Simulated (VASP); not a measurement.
Here is the system:

```xyz
2
Lattice="0.0000 2.7063 2.7063 2.7063 0.0000 2.7063 2.7063 2.7063 0.0000" Properties=species:S:1:pos:R:3 pbc="T T T"
Si     1.3532     1.3532     1.3532
Si     0.0000     0.0000     0.0000
```

Level of theory: PBE GGA, VASP's PBE PAW potentials (set 64) (plane waves; VASP). Numerical set-up: 300 eV cut-off, 14×14×14 Γ-centred mesh, Gaussian smearing of 0.010 eV, potentials Si.

Give the electronic dielectric tensor ε∞ (DFPT, local fields included).

```
12.9  0.00  0.00
0.00  12.9  0.00
0.00  0.00  12.9
```

Give the Born effective charges.

| atom | Z*xx | Z*yy | Z*zz | mean |
|---|---|---|---|---|
| Si1 | 0.00 | 0.00 | 0.00 | 0.00 |
| Si2 | 0.00 | 0.00 | 0.00 | 0.00 |

The structure comes from a computed database's Si entry; how it stands against other phases isn't given here. The cell was not relaxed at this level. The run is one of a series of settings (EDIFF = 1E-8, LEPSILON = .TRUE., SIGMA = 0.01, KPOINTS 14×14×14 Γ-centred mesh against the base run), some of them coarse on purpose.
